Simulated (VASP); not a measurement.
AlSb (zinc blende): the LDA gap over mesh and path against the volume, with the cell scaled uniformly; LDA's own equilibrium is at 28.659 Å³/atom. VASP (PAW), 400 eV cut-off, 8×8×8 Γ-centred mesh, Gaussian smearing of 0.050 eV, potentials Al Sb.  Fit the value as a straight line in ln V.

```json
[
 {"V (Å³/atom)": "25.22", "LDA gap over mesh and path (eV)": "0.864"},
 {"V (Å³/atom)": "26.08", "LDA gap over mesh and path (eV)": "0.938"},
 {"V (Å³/atom)": "26.939", "LDA gap over mesh and path (eV)": "1.006"},
 {"V (Å³/atom)": "27.799", "LDA gap over mesh and path (eV)": "1.064"},
 {"V (Å³/atom)": "28.659", "LDA gap over mesh and path (eV)": "1.116"},
 {"V (Å³/atom)": "29.519", "LDA gap over mesh and path (eV)": "1.157"}
]
```

**Question.** Fit the rows as the text says and predict the value at 30.378.

**Answer.** The slope against ln V is 1.87 eV, the volume deformation potential of this gap. The line misses the rows by up to 0.011 and gives 1.222 at 30.378. The run gave 1.082, -0.140 from the line, so the gap has turned from rising to falling with volume. That marks a change of the lowest conduction-band valley to one that sinks on expansion, which a line fitted to the smaller volumes can't foresee.

Left out are failed runs and those whose mesh is unfit for this quantity.

The compound is AlSb in the zinc blende structure.
